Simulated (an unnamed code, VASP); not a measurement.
**TiC (TiC strained to the junction's net): VASP beside the unnamed code**

One calculation is typed for both programs; each brings its own data sets. How far apart do they land? The cell is generated by rule, not measured, and may not be a known phase. The structure shown is the end of the unnamed-code relaxation below.

Program: the unnamed code. Level of theory: plane waves, with VASP 6.6.1 beside it; PBE. Results are calculated unless marked as measured.

**1. The starting structure**

Symmetry: R-3m, No. 166, trigonal system. The conventional cell has a = 3.111 Å, b = 3.111 Å, c = 7.438 Å, α = 90.00°, β = 90.00°, γ = 120.00°. Nearest to Ti lie 6 C at 2.18 Å. Nearest to C lie 6 Ti at 2.18 Å. Farther neighbours are not listed.

**2. The unnamed code: relaxation, PBE**

The unnamed code runs on its default PAW (the set named soft_2) files.

This run makes the geometry at which the two programs are then compared.

Input file input.yaml:

```yaml
crystal:
  lattice:
    - [3.111, 0.0, 0.0]
    - [-1.5555, 2.6942050312, 0.0]
    - [0.0, 0.0, 7.4153721817]
  atoms:
    - { symbol: Ti, position: [0.0, 0.0, 0.0] }
    - { symbol: C, position: [0.3333333333, 0.6666666667, 0.1666666667] }
    - { symbol: Ti, position: [0.6666666667, 0.3333333333, 0.3333333333] }
    - { symbol: C, position: [0.0, 0.0, 0.5] }
    - { symbol: Ti, position: [0.3333333333, 0.6666666667, 0.6666666667] }
    - { symbol: C, position: [0.6666666667, 0.3333333333, 0.8333333333] }
kpoints:
  mp_grid: { grid: [12, 12, 4] }
scf:
  occupations: { method: fermi_dirac, width: 0.1 }
  max_iter: 150
hamiltonian:
  xc: pbe
relax:
  f_tol: 0.01
  max_steps: 40
  cell: { fix: [a, b, angles] }
```

Started as:

```
dft run input.yaml --threads 4 --pin off --max-ram 10240MiB --backend cpu --events-out ev --progress --plain --runs-dir out
```

Numbers of over 12 decimals in the logs are rounded to 6 here.

What it wrote:

```text
Engine: dft, x86_64-unknown-linux-gnu
Pseudopotentials: kind: paw
Pseudopotential: Ti, paw, valence charge 12, recommended cutoff 420 eV (normal), Ti.paw
Pseudopotential: C, paw, valence charge 4, recommended cutoff 420 eV (normal), C.paw
Functional definition: PBE
  parameter kappa = 0.804
  parameter beta = 0.066725
  exchange = pbe_x(kappa = kappa, mu = beta*pi^2/3)
  correlation = pbe_c(beta = beta)
Crystal: 6 atoms, lattice volume = 62.153 Å³
Basis set: ecut = 420 eV, 1237 PW (Γ), exchange–correlation on 48×48×100 points (8 copies of the dense FFT grid, shifted against one another)
Bands: 30, of which v1, the nominal top of the filled ones, is band 24 counted from 1 (23 counted from 0)
Symmetry: 36 space group operations
Space group: R-3m (ITA 166), of the structure as read, at distance tolerance 4.0e-5 Å
k-points: 69 of 576
Non-local potential: Ti, projectors of the file, l = 0: 3, l = 1: 2, l = 2: 3, l = 3: 1
Non-local potential: C, projectors of the file, l = 0: 2, l = 1: 2, l = 2: 1
PAW form: soft (Blöchl's): semilocal exchange-correlation on the pseudo side does not see the compensation charge
PAW one-centre angular grid: Ti, 590 points (default); XC on 64 Gauss nodes
PAW one-centre angular grid: C, 110 points (default); XC on 64 Gauss nodes
Initial density: superposition of atomic densities (neutral atoms: chi_scale 0, normalization atom), corrected by the library's trained network
Initial wavefunctions: pseudopotential atomic-orbital guess
Functional: x = pbe(κ = 0.804, μ = 0.219515), c = pbe(β = 0.066725)
SCF iter   1: F=—  HF=-8256.785069 eV  |F-HF|=—  |Δ(HF+E_count)|=         —  Δρ=3.71e-3  dr2=5.72e-3  ethr=1.77e-3  ⟨swp⟩=4.0  Hψ=7787  notcnv=0
preconditioner: auto → Kerker (q_TF=auto, 2.613 Å⁻¹)  [metal: Δε(μ)=0.005 eV  Ē_g=6.658 eV  σ=0.100 eV  W_gap=0.01  n_scr=24 (ndim 8)  ℏωp=23.1 eV  f_vac=0.000  D(μ)=0.93/eV (n_scr^D=2)]
SCF iter   2: F=—  HF=-8256.783969 eV  |F-HF|=—  |Δ(HF+E_count)|=   1.10e-3  Δρ=1.79e-3  dr2=8.84e-4  ethr=1.19e-5  ⟨swp⟩=2.2  Hψ=3159  notcnv=0
SCF iter   3: F=—  HF=-8256.784008 eV  |F-HF|=—  |Δ(HF+E_count)|=   3.92e-5  Δρ=9.95e-4  dr2=2.88e-4  ethr=1.84e-6  ⟨swp⟩=2.1  Hψ=2465  notcnv=0
SCF iter   4: F=—  HF=-8256.784019 eV  |F-HF|=—  |Δ(HF+E_count)|=   1.07e-5  Δρ=1.25e-4  dr2=7.82e-6  ethr=6.00e-7  ⟨swp⟩=2.4  Hψ=2664  notcnv=0
SCF iter   5: F=—  HF=-8256.784004 eV  |F-HF|=—  |Δ(HF+E_count)|=   1.56e-5  Δρ=2.41e-5  dr2=1.98e-7  ethr=1.63e-8  ⟨swp⟩=2.0  Hψ=2892  notcnv=0
SCF iter   6: F=-8256.784004 eV  HF=-8256.784004 eV  |F-HF|=1.89e-9  |Δ(HF+E_count)|=   2.08e-9  Δρ=7.67e-6  dr2=2.40e-8  ethr=2.08e-10  ⟨swp⟩=4.0  Hψ=6115  notcnv=0
SCF 1 converged in 6 iterations: F = -8256.784004 eV  dr2 = 2.40e-8
  greatest PAW one-centre occupation: 0.999 electrons in one spin orbital (limit 2), on the Ti atom at site 4 (counted from 0), in its partial waves of l = 0
relax step   1: F+E_penalty+E_count = -8256.78400351 eV  Δ(F+E_penalty+E_count) = +0.000e0 eV  max|allowed force component| = 1.487e-25 eV/Å  Δτ_max = 0.0000 Å  P = -4.435 GPa  Ω = 62.153 Å³  fix = [a, b, alpha, beta, gamma]  reactions: a -7.339, b -7.339 GPa  (6 SCF iters, dr2 threshold 1.00e-7 eV, accepted)
[...]
relax step   2: F+E_penalty+E_count = -8256.78433486 eV  Δ(F+E_penalty+E_count) = -3.314e-4 eV  max|allowed force component| = 4.086e-25 eV/Å  Δτ_max = 0.0000 Å  P = -5.374 GPa  Ω = 62.405 Å³  energy of the carried Pulay correction = -4.088e-4 eV  fix = [a, b, alpha, beta, gamma]  reactions: a -7.848, b -7.848 GPa  (5 SCF iters, dr2 threshold 6.00e-7 eV, accepted)
[...]
relax step   3: F+E_penalty+E_count = -8256.78451125 eV  Δ(F+E_penalty+E_count) = -1.764e-4 eV  max|allowed force component| = 1.500e-25 eV/Å  Δτ_max = 0.0000 Å  P = -5.154 GPa  Ω = 62.345 Å³  energy of the carried Pulay correction = -3.122e-4 eV  fix = [a, b, alpha, beta, gamma]  reactions: a -7.730, b -7.730 GPa  (4 SCF iters, dr2 threshold 4.54e-7 eV, accepted)
[...]
relax step   4: F+E_penalty+E_count = -8256.78483626 eV  Δ(F+E_penalty+E_count) = -3.250e-4 eV  max|allowed force component| = 1.521e-25 eV/Å  Δτ_max = 0.0000 Å  P = -5.148 GPa  Ω = 62.345 Å³  fix = [a, b, alpha, beta, gamma]  reactions: a -7.727, b -7.727 GPa  stress off target by 9.86e-3 GPa on what of the cell is left free  SCF on the basis re-selected at this cell (its energy is not comparable with the rows above)  (5 SCF iters)
basis re-selected at this cell: Δ(F+E_penalty+E_count) = -3.250e-4 eV, ΔP = +0.006 GPa vs the last step (what re-selecting the basis moved, of the pressure what is left beyond the Pulay correction that the steps carried, after the strain that the cell walked since its last selection, with what the two solves' SCF thresholds leave and, on support functions, any second-order correction that the steps lacked; it is no m [...]
SCF converged after 5 iterations
Free energy (F): -8256.784836 eV
Harris-Foulkes:  -8256.784836 eV  (|F-HF|=3.64e-12)
Internal energy: -8256.753908 eV  (E = F + TS)
E sigma→0 (E₀):  -8256.769372 eV
Entropy (-TS):   -0.030928 eV (-5.155 meV/atom)
Fermi energy:    14.334666 eV
--- Per-component energies (eV) ---
  E_band       = -351.471591
  E_kinetic    = 1082.822541
  E_local      = -2366.909208  (includes V_loc(G=0)·N_el)
  E_nonlocal   = 95.624992
  E_hartree    = 956.314730
  E_xc         = -441.020693
  E_vxc        = -550.635287  (∫ρ·V_xc dr)
  E_paw        = -3435.250536  (= ΣΔE_a)
  E_vpaw       = -525.004539  (= ΣTr[D̂ρ^β])
  E_aug_tail   = 0.000473  (compensation charges beyond the density's cutoff)
  E_ewald      = -4148.336206
  E_smearing   = -0.030928  (= −TS)
  E_closure    = -0.000000  (closes the sum)
  Σ components = -8256.784836   (vs F -8256.784836, Δ=0.00e0)
--- Forces (eV/Å), atoms counted from 1 ---
  atom   1  Ti    -0.00000000     0.00000000     0.00000000
  atom   2  C     -0.00000000     0.00000000     0.00000000
  atom   3  Ti    -0.00000000     0.00000000    -0.00000000
  atom   4  C     -0.00000000     0.00000000     0.00000000
  atom   5  Ti     0.00000000     0.00000000     0.00000000
  atom   6  C      0.00000000    -0.00000000     0.00000000
  max |Σ_I F_I| component: 7.35e-26 eV/Å
--- Stress (GPa, compression-positive) ---
       -7.727426      -0.000000       0.000000
        0.000000      -7.727426       0.000000
        0.000000       0.000000       0.009863
  P = ⅓ Tr σ = -5.1483 GPa (-51.483 kbar)
--- Relaxed structure (3 steps of the walk, 3 accepted, 1 SCFs on fresh bases) ---
  F+E_penalty+E_count = -8256.78483626 eV   max|allowed force component| = 1.521e-25 eV/Å   (the final SCF, on the basis selected at the relaxed cell)
  cell:  # Å, volume = 62.3451 Å³
    - [3.111000, 0, 0]
    - [-1.555500, 2.694205, 0]
    - [0, 0, 7.438265]
  atoms:
    - { symbol: Ti, position: [0, 0, 0] }
    - { symbol: C, position: [0.333333, 0.666667, 0.166667] }
    - { symbol: Ti, position: [0.666667, 0.333333, 0.333333] }
    - { symbol: C, position: [0, 0, 0.5] }
    - { symbol: Ti, position: [0.333333, 0.666667, 0.666667] }
    - { symbol: C, position: [0.666667, 0.333333, 0.833333] }
```

Wall time 4.5 s (4 threads of Intel Xeon 6975P-C (Granite Rapids), shared host); peak memory 0.48 GiB.

Reading the cycles: dr2 is the Hartree energy of the density residual (eV), the measure of convergence; HF is the Harris–Foulkes estimate of the energy, which meets the free energy F at convergence.

**3. VASP: single point, PBE**

The same cell, functional, mesh and smearing now go to VASP, with its own data sets.

Lines of VASP's logs that name or quote its potential files are left out.

Input file INCAR:

```
SYSTEM = TiC
PREC = Accurate
ENCUT = 600
EDIFF = 1E-06
NELM = 120
ISMEAR = -1
SIGMA = 0.1
LREAL = .FALSE.
ALGO = Normal
GGA = PE
NBANDS = 30
LASPH = .TRUE.
LORBIT = 11
LWAVE = .FALSE.
LCHARG = .FALSE.
ISIF = 2
GGA_COMPAT = .FALSE.
KPAR = 2
```

Input file POSCAR:

```
TiC
1.0
    3.1110000000      0.0000000000      0.0000000000
   -1.5555000000      2.6942050312      0.0000000000
    0.0000000000      0.0000000000      7.4382645184
Ti C
3 3
Direct
    0.0000000000      0.0000000000      0.0000000000
    0.6666666667      0.3333333333      0.3333333333
    0.3333333333      0.6666666667      0.6666666667
    0.3333333333      0.6666666667      0.1666666667
    0.0000000000      0.0000000000      0.5000000000
    0.6666666667      0.3333333333      0.8333333333
```

Input file KPOINTS:

```
Automatic mesh
0
Gamma
12 12 4
0 0 0
```

PAW data sets: Ti_sv and C (PBE family, release 64).

Started as:

```
mpirun -np 2 vasp_std
```

What it wrote:

```text
[banner, memory and clock lines left out]
running    2 mpi-ranks, on    1 nodes
 distrk:  each k-point on    1 cores,    2 groups
 distr:  one band on    1 cores,    1 groups

 POSCAR found type information on POSCAR TiC
 POSCAR found :  2 types and       6 ions
 LDA part: xc-table for (Slater+PW92), standard interpolation
 POSCAR, INCAR and KPOINTS ok, starting setup
 FFT: planning ... GRIDC
 FFT: planning ... GRID_SOFT
 FFT: planning ... GRID
 WAVECAR not read
 entering main loop
       N       E                     dE             d eps       ncg     rms          rms(c)
DAV:   1     0.632576739080E+03    0.63258E+03   -0.25986E+04  4140   0.215E+03
DAV:   2     0.262370898275E+02   -0.60634E+03   -0.58913E+03  4140   0.606E+02
DAV:   3    -0.662248208967E+02   -0.92462E+02   -0.88763E+02  7034   0.189E+02
DAV:   4    -0.728043506788E+02   -0.65795E+01   -0.65427E+01  6114   0.492E+01
DAV:   5    -0.730934212651E+02   -0.28907E+00   -0.28894E+00  6136   0.932E+00    0.309E+01
DAV:   6    -0.578649296175E+02    0.15228E+02   -0.14914E+02  5820   0.844E+01    0.117E+01
DAV:   7    -0.561542818805E+02    0.17106E+01   -0.23395E+01  5718   0.323E+01    0.697E+00
DAV:   8    -0.561110076378E+02    0.43274E-01   -0.18733E+00  5680   0.111E+01    0.163E+00
DAV:   9    -0.560960244241E+02    0.14983E-01   -0.28091E-01  6208   0.420E+00    0.856E-01
DAV:  10    -0.561050927281E+02   -0.90683E-02   -0.65476E-02  5540   0.258E+00    0.696E-01
DAV:  11    -0.561014657466E+02    0.36270E-02   -0.24203E-02  5508   0.150E+00    0.535E-02
DAV:  12    -0.561015329672E+02   -0.67221E-04   -0.13460E-03  6310   0.247E-01    0.691E-02
DAV:  13    -0.561014846568E+02    0.48310E-04   -0.27343E-04  5902   0.116E-01    0.186E-02
DAV:  14    -0.561014863411E+02   -0.16843E-05   -0.18141E-05  5950   0.316E-02    0.102E-02
DAV:  15    -0.561014839151E+02    0.24260E-05   -0.18225E-05  5456   0.264E-02    0.495E-03
DAV:  16    -0.561014838990E+02    0.16136E-07   -0.20517E-06  3792   0.116E-02
   1 F= -.56101484E+02 E0= -.56085964E+02  d E =-.310404E-01
```

Hardware: 2 MPI ranks of AMD EPYC 9R45 (Zen 5), shared host.

From OUTCAR (step 3):

```text
ion  position               nearest neighbor table
   1  0.000  0.000  0.000-   4 2.18   6 2.18   6 2.18   4 2.18   6 2.18   4 2.18
   2  0.667  0.333  0.333-   4 2.18   4 2.18   5 2.18   4 2.18   5 2.18   5 2.18
   3  0.333  0.667  0.667-   6 2.18   6 2.18   5 2.18   6 2.18   5 2.18   5 2.18
   4  0.333  0.667  0.167-   2 2.18   2 2.18   1 2.18   2 2.18   1 2.18   1 2.18
   5  0.000  0.000  0.500-   2 2.18   3 2.18   2 2.18   3 2.18   2 2.18   3 2.18
   6  0.667  0.333  0.833-   3 2.18   3 2.18   1 2.18   3 2.18   1 2.18   1 2.18

  LATTYP: Found a hexagonal cell.
 ALAT       =     3.1110000000
 C/A-ratio  =     2.3909561293

 Subroutine GETGRP returns: Found 12 space group operations
 (whereof 12 operations were pure point group operations)

The static configuration has the point symmetry D_3d.

 Found     69 irreducible k-points:

   k-points           NKPTS =     69   k-points in BZ     NKDIM =     69   number of bands    NBANDS=     30

   dimension x,y,z NGX =    28 NGY =   28 NGZ =   60
   dimension x,y,z NGXF=    56 NGYF=   56 NGZF=  120

   ENCUT  =  600.0 eV  44.10 Ry    6.64 a.u.   6.21  6.21 14.86*2*pi/ulx,y,z

   NELECT =      48.0000    total number of electrons

 k-points in reciprocal lattice and weights: Automatic mesh
   0.00000000  0.00000000  0.00000000       0.002
   0.08333333  0.00000000  0.00000000       0.010
   0.16666667  0.00000000  0.00000000       0.010
   0.25000000  0.00000000  0.00000000       0.010
   0.33333333 -0.00000000  0.00000000       0.010
   0.41666667  0.00000000  0.00000000       0.010
   0.50000000  0.00000000  0.00000000       0.005
   0.08333333  0.08333333  0.00000000       0.010
   0.16666667  0.08333333  0.00000000       0.021
[...]
0.33333333  0.25000000  0.50000000       0.021
   0.33333333  0.33333333  0.50000000       0.003

 average (electrostatic) potential at core
       1 -71.5281       2 -71.5281       3 -71.5281       4 -44.7060       5 -44.7061
       6 -44.7060

 E-fermi :   9.1726

 k-point     1 :       0.0000    0.0000    0.0000
  band No.  band energies     occupation
    ...
     17       5.1770      2.00000
     18       6.7344      2.00000
     19       6.7344      2.00000
     20       6.7344      2.00000
     21       6.7344      2.00000
     22       9.7551      0.00589
     23       9.7551      0.00589
     24       9.9789      0.00063
     25      10.7320      0.00000
     26      10.7320      0.00000
    ...

 k-point     2 :       0.0833    0.0000    0.0000
  band No.  band energies     occupation
    ...
     18       6.6249      2.00000
     19       6.6274      2.00000
     20       6.8397      2.00000
     21       6.9484      2.00000
     22       9.1613      1.05657
     23       9.3837      0.21619
     24       9.4801      0.08832
     25      10.0494      0.00031
     26      10.3959      0.00001
     27      10.9705      0.00000
    ...

 k-point     3 :       0.1667    0.0000    0.0000
  band No.  band energies     occupation
    ...
     20       6.7379      2.00000
     21       7.2896      2.00000
     22       7.9176      1.99999
     23       8.5140      1.99725
     24       8.6368      1.99063
     25      10.1639      0.00010
     26      10.4154      0.00001
     27      10.6127      0.00000
     28      11.0882      0.00000
     29      11.6296      0.00000
    ...

  Total       -2.9503966     -2.9503966      0.0477475      0.0000000      0.0000000      0.0000000
  in kB      -75.8208614    -75.8208614      1.2270415      0.0000000      0.0000000      0.0000000
  external PRESSURE =     -50.1382271 kB  Pullay stress =       0.0000000 kB

  energy-cutoff  :      600.00
  volume of cell :       62.35
      direct lattice vectors                 reciprocal lattice vectors
     3.111000000  0.000000000  0.000000000     0.321440051  0.185583500  0.000000000
    -1.555500000  2.694205031  0.000000000     0.000000000  0.371167000  0.000000000
     0.000000000  0.000000000  7.438264518     0.000000000  0.000000000  0.134439962

 POSITION                                       TOTAL-FORCE (eV/Angst)
 -----------------------------------------------------------------------------------
      0.00000      0.00000      0.00000         0.000000      0.000000      0.000000
      1.55550      0.89807      2.47942         0.000000     -0.000000     -0.000000
     -0.00000      1.79614      4.95884        -0.000000      0.000000      0.000000
     -0.00000      1.79614      1.23971        -0.000000      0.000000      0.000000
      0.00000      0.00000      3.71913         0.000000      0.000000      0.000000
      1.55550      0.89807      6.19855        -0.000000      0.000000      0.000000
 -----------------------------------------------------------------------------------
    total drift:                               -0.000000      0.000000      0.000000

  FREE ENERGIE OF THE ION-ELECTRON SYSTEM (eV)
  ---------------------------------------------------
  free  energy   TOTEN  =       -56.1014838990 eV

  energy  without entropy=      -56.0704434709  energy(sigma->0) =      -56.08596368

 total charge
# of ion       s       p       d       tot
------------------------------------------
    1        2.194   6.235   1.926  10.354
    2        2.194   6.235   1.926  10.354
    3        2.194   6.235   1.926  10.354
    4        0.892   1.491   0.000   2.383
    5        0.892   1.491   0.000   2.383
    6        0.892   1.491   0.000   2.383
--------------------------------------------------
tot          9.257  23.177   5.778  38.212

[... 3 further parts left out ...]
```

The run ends at a pressure of -5.01 GPa.

**4. Side by side**

Known differences besides the potentials themselves: the cutoff is 420 eV in the unnamed code and 600 eV in VASP; the unnamed code's pressure holds a Pulay correction, VASP's none. Total energies have different zeros and are not compared.

The two programs side by side:

```tsv
quantity	unnamed code	VASP	difference
pressure (GPa)	-5.15	-5.01	-0.13
```

**5. Outcome**

| Quantity | Value |
| --- | --- |
| difference in pressure (single point, PBE) | -0.13 GPa |

**Reading.** The difference in pressure is -0.13 GPa (single point, PBE), within the 1 GPa picked in this series as the mark of a large difference. How closely two codes agree says nothing of how well the functional describes the real material.

[Lines on the potential files, build, host, timing and source positions are cut from VASP's logs without a mark.]

[Logs are printed without paths, hosts, clocks, repeated set-up lines and the standing remarks that a program may print on its own settings, such as how far it seeks lower states.]

[Hosts, paths, dates, database ids (printed as entryN), source tags and the programs' standing remarks are cut or masked in the printed files.]

[VASP runs that did not converge can be left out without a line of their own.]
